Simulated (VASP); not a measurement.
All values below come from PBE GGA, VASP's PBE PAW potentials (set 64) (plane waves; VASP 6.6.1).

A VASP calculation is set up with these files.

File POSCAR:
```
Si
1
    0.0000000000     8.2569449061     8.2569449061
    8.2569449061     0.0000000000     8.2569449061
    8.2569449061     8.2569449061     0.0000000000
Si
54
Direct
  0.0000000000   0.0000000000   0.0000000000
  0.0000000000   0.0000000000   0.3333333333
  0.0000000000   0.0000000000   0.6666666667
  0.0000000000   0.3333333333   0.0000000000
  0.0000000000   0.3333333333   0.3333333333
  0.0000000000   0.3333333333   0.6666666667
  0.0000000000   0.6666666667   0.0000000000
  0.0000000000   0.6666666667   0.3333333333
  0.0000000000   0.6666666667   0.6666666667
  0.3333333333   0.0000000000   0.0000000000
  0.3333333333   0.0000000000   0.3333333333
  0.3333333333   0.0000000000   0.6666666667
  0.3333333333   0.3333333333   0.0000000000
  0.3333333333   0.3333333333   0.3333333333
  0.3333333333   0.3333333333   0.6666666667
  0.3333333333   0.6666666667   0.0000000000
  0.3333333333   0.6666666667   0.3333333333
  0.3333333333   0.6666666667   0.6666666667
  0.6666666667   0.0000000000   0.0000000000
  0.6666666667   0.0000000000   0.3333333333
  0.6666666667   0.0000000000   0.6666666667
  0.6666666667   0.3333333333   0.0000000000
  0.6666666667   0.3333333333   0.3333333333
  0.6666666667   0.3333333333   0.6666666667
  0.6666666667   0.6666666667   0.0000000000
  0.6666666667   0.6666666667   0.3333333333
  0.6666666667   0.6666666667   0.6666666667
  0.0833333333   0.0833333333   0.0833333333
  0.0833333333   0.0833333333   0.4166666667
  0.0833333333   0.0833333333   0.7500000000
  0.0833333333   0.4166666667   0.0833333333
  0.0833333333   0.4166666667   0.4166666667
  0.0833333333   0.4166666667   0.7500000000
  0.0833333333   0.7500000000   0.0833333333
  0.0833333333   0.7500000000   0.4166666667
  0.0833333333   0.7500000000   0.7500000000
  0.4166666667   0.0833333333   0.0833333333
  0.4166666667   0.0833333333   0.4166666667
  0.4166666667   0.0833333333   0.7500000000
  0.4166666667   0.4166666667   0.0833333333
  0.4166666667   0.4166666667   0.4166666667
  0.4166666667   0.4166666667   0.7500000000
  0.4166666667   0.7500000000   0.0833333333
  0.4166666667   0.7500000000   0.4166666667
  0.4166666667   0.7500000000   0.7500000000
  0.7500000000   0.0833333333   0.0833333333
  0.7500000000   0.0833333333   0.4166666667
  0.7500000000   0.0833333333   0.7500000000
  0.7500000000   0.4166666667   0.0833333333
  0.7500000000   0.4166666667   0.4166666667
  0.7500000000   0.4166666667   0.7500000000
  0.7500000000   0.7500000000   0.0833333333
  0.7500000000   0.7500000000   0.4166666667
  0.7500000000   0.7500000000   0.7500000000
```

### KPOINTS
```
K-points
0
G
 2 2 2
0 0 0
```

### QPOINTS
```
k-points along high-symmetry lines
13
Line-mode
Cartesian
  0.000000   0.000000   0.000000 ! GAMMA
  0.000000   0.181665   0.000000 ! X

  0.000000   0.181665   0.000000 ! X
  0.045416   0.181665   0.045416 ! U

  0.136249   0.136249   0.000000 ! K
  0.000000   0.000000   0.000000 ! GAMMA

  0.000000   0.000000   0.000000 ! GAMMA
  0.090833   0.090833   0.090833 ! L

  0.090833   0.090833   0.090833 ! L
  0.090833   0.181665   0.000000 ! W

  0.090833   0.181665   0.000000 ! W
  0.000000   0.181665   0.000000 ! X
```

INCAR:
```
SYSTEM = Si
PREC = Accurate
ENCUT = 400
EDIFF = 1E-7
NELM = 100
ALGO = Normal
LREAL = .FALSE.
LASPH = .TRUE.
ISMEAR = 0
SIGMA = 0.05
GGA = PE
LWAVE = .FALSE.
LCHARG = .FALSE.
IBRION = 6
NFREE = 2
POTIM = 0.015
NSW = 1
ISIF = 2
LPHON_DISPERSION = .TRUE.
```

POTCAR, in this order: Si (PBE.64 set). Program: vasp_std.

Output

File OUTCAR:
```
 ion  position               nearest neighbor table
   1  0.000  0.000  0.000-  28 2.38  30 2.38  34 2.38  46 2.38
   2  0.000  0.000  0.333-  28 2.38  29 2.38  35 2.38  47 2.38
   3  0.000  0.000  0.667-  30 2.38  29 2.38  36 2.38  48 2.38
   4  0.000  0.333  0.000-  28 2.38  31 2.38  33 2.38  49 2.38
   5  0.000  0.333  0.333-  29 2.38  31 2.38  50 2.38  32 2.38
   6  0.000  0.333  0.667-  30 2.38  32 2.38  33 2.38  51 2.38
   7  0.000  0.667  0.000-  34 2.38  31 2.38  36 2.38  52 2.38
   8  0.000  0.667  0.333-  32 2.38  34 2.38  35 2.38  53 2.38
   9  0.000  0.667  0.667-  36 2.38  35 2.38  33 2.38  54 2.38
  10  0.333  0.000  0.000-  28 2.38  37 2.38  39 2.38  43 2.38
  11  0.333  0.000  0.333-  29 2.38  37 2.38  44 2.38  38 2.38
  12  0.333  0.000  0.667-  30 2.38  38 2.38  39 2.38  45 2.38
  13  0.333  0.333  0.000-  31 2.38  37 2.38  42 2.38  40 2.38
  14  0.333  0.333  0.333-  32 2.38  38 2.38  40 2.38  41 2.38
  15  0.333  0.333  0.667-  33 2.38  39 2.38  41 2.38  42 2.38
  16  0.333  0.667  0.000-  34 2.38  40 2.38  43 2.38  45 2.38
  17  0.333  0.667  0.333-  35 2.38  41 2.38  43 2.38  44 2.38
  18  0.333  0.667  0.667-  36 2.38  42 2.38  44 2.38  45 2.38
  19  0.667  0.000  0.000-  46 2.38  37 2.38  48 2.38  52 2.38
  20  0.667  0.000  0.333-  38 2.38  46 2.38  47 2.38  53 2.38
  21  0.667  0.000  0.667-  48 2.38  47 2.38  39 2.38  54 2.38
  22  0.667  0.333  0.000-  40 2.38  46 2.38  49 2.38  51 2.38
  23  0.667  0.333  0.333-  41 2.38  47 2.38  49 2.38  50 2.38
  24  0.667  0.333  0.667-  42 2.38  48 2.38  50 2.38  51 2.38
  25  0.667  0.667  0.000-  52 2.38  49 2.38  43 2.38  54 2.38
  26  0.667  0.667  0.333-  44 2.38  50 2.38  52 2.38  53 2.38
  27  0.667  0.667  0.667-  54 2.38  51 2.38  53 2.38  45 2.38
  28  0.083  0.083  0.083-   1 2.38   2 2.38   4 2.38  10 2.38
  29  0.083  0.083  0.417-   2 2.38   3 2.38   5 2.38  11 2.38
  30  0.083  0.083  0.750-   3 2.38   1 2.38   6 2.38  12 2.38
  31  0.083  0.417  0.083-   4 2.38   5 2.38   7 2.38  13 2.38
  32  0.083  0.417  0.417-   6 2.38   8 2.38  14 2.38   5 2.38
  33  0.083  0.417  0.750-   4 2.38   6 2.38   9 2.38  15 2.38
  34  0.083  0.750  0.083-   7 2.38   1 2.38   8 2.38  16 2.38
  35  0.083  0.750  0.417-   2 2.38   8 2.38   9 2.38  17 2.38
  36  0.083  0.750  0.750-   9 2.38   7 2.38   3 2.38  18 2.38
  37  0.417  0.083  0.083-  10 2.38  11 2.38  13 2.38  19 2.38
  38  0.417  0.083  0.417-  12 2.38  14 2.38  20 2.38  11 2.38
  39  0.417  0.083  0.750-  10 2.38  12 2.38  15 2.38  21 2.38
...
```

### OSZICAR
```
       N       E                     dE             d eps       ncg     rms          rms(c)
DAV:   1     0.494859061607E+03    0.49486E+03   -0.70418E+04   816   0.106E+03
DAV:   2    -0.243444530874E+03   -0.73830E+03   -0.70494E+03   992   0.171E+02
DAV:   3    -0.295234140702E+03   -0.51790E+02   -0.51137E+02  1000   0.408E+01
DAV:   4    -0.296502867903E+03   -0.12687E+01   -0.12608E+01   992   0.792E+00
DAV:   5    -0.296543145557E+03   -0.40278E-01   -0.40205E-01   992   0.131E+00    0.241E+01
DAV:   6    -0.293559113101E+03    0.29840E+01   -0.16569E+00   944   0.224E+00    0.148E+01
DAV:   7    -0.292162093568E+03    0.13970E+01   -0.36299E+00   896   0.342E+00    0.842E-01
DAV:   8    -0.292191051366E+03   -0.28958E-01   -0.19101E-01   936   0.881E-01    0.334E-01
DAV:   9    -0.292196756723E+03   -0.57054E-02   -0.91514E-03   984   0.217E-01    0.287E-01
DAV:  10    -0.292198744921E+03   -0.19882E-02   -0.48029E-03   888   0.145E-01    0.166E-01
DAV:  11    -0.292198794759E+03   -0.49839E-04   -0.19711E-04   960   0.303E-02    0.977E-03
DAV:  12    -0.292198811600E+03   -0.16841E-04   -0.19887E-05   928   0.993E-03    0.130E-02
DAV:  13    -0.292198804912E+03    0.66882E-05   -0.40578E-06   920   0.360E-03    0.187E-03
DAV:  14    -0.292198804877E+03    0.35569E-07   -0.70506E-08   672   0.574E-04
   1 F= -.29219880E+03 E0= -.29219880E+03  d E =-.569939E-14
 Found     1 degrees of freedom:
       N       E                     dE             d eps       ncg     rms          rms(c)
DAV:   1    -0.292197168856E+03    0.16361E-02   -0.53432E-02  1464   0.431E-01    0.108E-01
DAV:   2    -0.292197431613E+03   -0.26276E-03   -0.29562E-03  1656   0.106E-01    0.391E-02
DAV:   3    -0.292197411823E+03    0.19790E-04   -0.94476E-05  1624   0.215E-02    0.223E-02
DAV:   4    -0.292197409452E+03    0.23714E-05   -0.37433E-05  1576   0.115E-02    0.679E-03
DAV:   5    -0.292197409909E+03   -0.45676E-06   -0.53722E-06  1640   0.470E-03    0.490E-03
DAV:   6    -0.292197409984E+03   -0.74988E-07   -0.41391E-07  1592   0.135E-03
   2 F= -.29219741E+03 E0= -.29219741E+03  d E =-.499645E-14
       N       E                     dE             d eps       ncg     rms          rms(c)
DAV:   1    -0.292196690231E+03    0.71968E-03   -0.17409E-01  1408   0.717E-01    0.200E-01
DAV:   2    -0.292197479713E+03   -0.78948E-03   -0.94247E-03  1656   0.190E-01    0.763E-02
DAV:   3    -0.292197410104E+03    0.69609E-04   -0.37082E-04  1608   0.415E-02    0.404E-02
DAV:   4    -0.292197408645E+03    0.14593E-05   -0.11921E-04  1584   0.206E-02    0.141E-02
DAV:   5    -0.292197409881E+03   -0.12362E-05   -0.12228E-05  1648   0.745E-03    0.837E-03
DAV:   6    -0.292197410006E+03   -0.12545E-06   -0.13628E-06  1680   0.234E-03    0.380E-03
DAV:   7    -0.292197409948E+03    0.58073E-07   -0.21933E-07  1256   0.957E-04
   3 F= -.29219741E+03 E0= -.29219741E+03  d E =-.806972E-14
```

### OUTCAR
```
------------------------ aborting loop because EDIFF is reached ----------------------------------------
  FORCE on cell =-STRESS in cart. coord.  units (eV):
  Direction    XX          YY          ZZ          XY          YZ          ZX
  --------------------------------------------------------------------------------------
  Total      -11.4881653    -11.4844961    -11.4844961     -0.0000000     -0.1219934      0.0000000
  in kB      -16.3483189    -16.3430975    -16.3430975     -0.0000000     -0.1736036      0.0000000
  external PRESSURE =     -16.3448380 kB  Pullay stress =       0.0000000 kB
  volume of cell :     1125.87
      direct lattice vectors                 reciprocal lattice vectors
     0.000000000  8.256944906  8.256944906    -0.060555085  0.060555085  0.060555085
     8.256944906  0.000000000  8.256944906     0.060555085 -0.060555085  0.060555085
     8.256944906  8.256944906  0.000000000     0.060555085  0.060555085 -0.060555085
 POSITION                                       TOTAL-FORCE (eV/Angst)
 -----------------------------------------------------------------------------------
     -0.01500      0.00000      0.00000         0.186354     -0.000000     -0.000000
      2.75231      2.75231      0.00000        -0.002612     -0.003197     -0.001067
      5.50463      5.50463      0.00000        -0.002636     -0.003216      0.001093
      2.75231      0.00000      2.75231        -0.002612     -0.001067     -0.003197
      5.50463      2.75231      2.75231        -0.000489     -0.000661     -0.000661
      8.25694      5.50463      2.75231         0.007780      0.001102     -0.001102
      5.50463      0.00000      5.50463        -0.002636      0.001093     -0.003216
      8.25694      2.75231      5.50463         0.007780     -0.001102      0.001102
     11.00926      5.50463      5.50463        -0.000470     -0.000687     -0.000687
      0.00000      2.75231      2.75231         0.007746      0.001063      0.001063
      2.75231      5.50463      2.75231        -0.000467     -0.000680      0.000680
      5.50463      8.25694      2.75231        -0.002636     -0.001093      0.003216
      2.75231      2.75231      5.50463        -0.000467      0.000680     -0.000680
      5.50463      5.50463      5.50463        -0.000489      0.000661      0.000661
      8.25694      8.25694      5.50463        -0.000564     -0.000002     -0.000038
      5.50463      2.75231      8.25694        -0.002636      0.003216     -0.001093
      8.25694      5.50463      8.25694        -0.000564     -0.000038     -0.000002
     11.00926      8.25694      8.25694        -0.000422      0.000000      0.000000
      0.00000      5.50463      5.50463         0.007746     -0.001063     -0.001063
      2.75231      8.25694      5.50463        -0.002612      0.001067      0.003197
      5.50463     11.00926      5.50463        -0.000491     -0.000657      0.000657
      2.75231      5.50463      8.25694        -0.002612      0.003197      0.001067
      5.50463      8.25694      8.25694        -0.000499      0.000000      0.000000
      8.25694     11.00926      8.25694        -0.000564      0.000038      0.000002
      5.50463      5.50463     11.00926        -0.000491      0.000657     -0.000657
      8.25694      8.25694     11.00926        -0.000564      0.000002      0.000038
     11.00926     11.00926     11.00926        -0.000470      0.000687      0.000687
      1.37616      1.37616      1.37616        -0.046136     -0.028384     -0.028384
      4.12847      4.12847      1.37616        -0.000402      0.000016     -0.000046
      6.88079      6.88079      1.37616        -0.046782     -0.029563      0.029563
      4.12847      1.37616      4.12847        -0.000402     -0.000046      0.000016
      6.88079      4.12847      4.12847        -0.005032      0.000000      0.000000
      9.63310      6.88079      4.12847         0.000718      0.000970      0.000606
      6.88079      1.37616      6.88079        -0.046782      0.029563     -0.029563
      9.63310      4.12847      6.88079         0.000718      0.000606      0.000970
     12.38542      6.88079      6.88079         0.000042      0.000610      0.000610
      1.37616      4.12847      4.12847        -0.005061      0.000000      0.000000
      4.12847      6.88079      4.12847        -0.000402      0.000046     -0.000016
      6.88079      9.63310      4.12847         0.000717      0.000968     -0.000620
      4.12847      4.12847      6.88079        -0.000402     -0.000016      0.000046
      6.88079      6.88079      6.88079         0.000454      0.000079      0.000079
      9.63310      9.63310      6.88079         0.000438      0.000062     -0.000062
      6.88079      4.12847      9.63310         0.000717     -0.000620      0.000968
      9.63310      6.88079      9.63310         0.000438     -0.000062      0.000062
     12.38542      9.63310      9.63310         0.000042     -0.000610     -0.000610
      1.37616      6.88079      6.88079        -0.046136      0.028384      0.028384
      4.12847      9.63310      6.88079         0.000034      0.000618     -0.000618
      6.88079     12.38542      6.88079         0.000717      0.000620     -0.000968
      4.12847      6.88079      9.63310         0.000034     -0.000618      0.000618
      6.88079      9.63310      9.63310         0.000454     -0.000079     -0.000079
      9.63310     12.38542      9.63310         0.000718     -0.000606     -0.000970
      6.88079      6.88079     12.38542         0.000717     -0.000968      0.000620
      9.63310      9.63310     12.38542         0.000718     -0.000970     -0.000606
     12.38542     12.38542     12.38542         0.000460      0.000000      0.000000
 -----------------------------------------------------------------------------------
    total drift:                                0.000020     -0.000000     -0.000000
  FREE ENERGIE OF THE ION-ELECTRON SYSTEM (eV)
  ---------------------------------------------------
  free  energy   TOTEN  =      -292.1974099483 eV

  energy  without entropy=     -292.1974099483  energy(sigma->0) =     -292.19740995
```
(Selected blocks of OUTCAR.)

The cell is a 3×3×3 supercell, built from Si (diamond) and held at a volume 2% above PBE's equilibrium, hence the negative pressure. The forces shown are those with the first atom displaced by 0.015 Å.
